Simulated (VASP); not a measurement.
Data:

```
Cs
1.0
   -3.12771     3.12771     3.12771
    3.12771    -3.12771     3.12771
    3.12771     3.12771    -3.12771
Cs
1
Direct
  0.00000   0.00000   0.00000
```

The numbers are results of r2SCAN meta-GGA, VASP's PBE PAW potentials (set 64) (plane waves; VASP), not measurements. Run with 480 eV cut-off, 8×8×8 Γ-centred mesh, first-order Methfessel-Paxton smearing of 0.10 eV, potentials Cs_sv.

Energy and stress use the plane-wave basis of the starting cell.

Question: The ions, cell shape and volume at an external pressure of 10.0 GPa are relaxed. What does this cell relax into?

Answer: 
```
Cs
1.0
   -2.05295     2.05295     2.05295
    2.05295    -2.05295     2.05295
    2.05295     2.05295    -2.05295
Cs
1
Direct
  0.00000   0.00000   0.00000
```
Space group Im-3m (229), at a tolerance of 0.03 Å.

Question: How do energy and volume change from the first to the last step?

Answer: The energy (σ→0) changes by +1332.2 meV/atom and the volume by -71.7 %, in 4 ionic steps.

| step | E(σ→0) (eV) | max force (eV/Å) | pressure (GPa) | volume (Å³) |
|---|---|---|---|---|
| 1 | -25.0116 | 0.000 | 0.02 | 122.39 |
| 2 | -23.3960 | 0.000 | 14.66 | 30.91 |
| 3 | -23.7490 | 0.000 | 8.77 | 35.80 |
| 4 | -23.6794 | 0.000 | 10.04 | 34.61 |

The element is Cs in the bcc structure. This run relaxes it under an external pressure of 10 GPa, where bcc is hypothetical: real caesium turns into other structures at lower pressures. Symmetry was kept, so distortions that lower it aren't found.
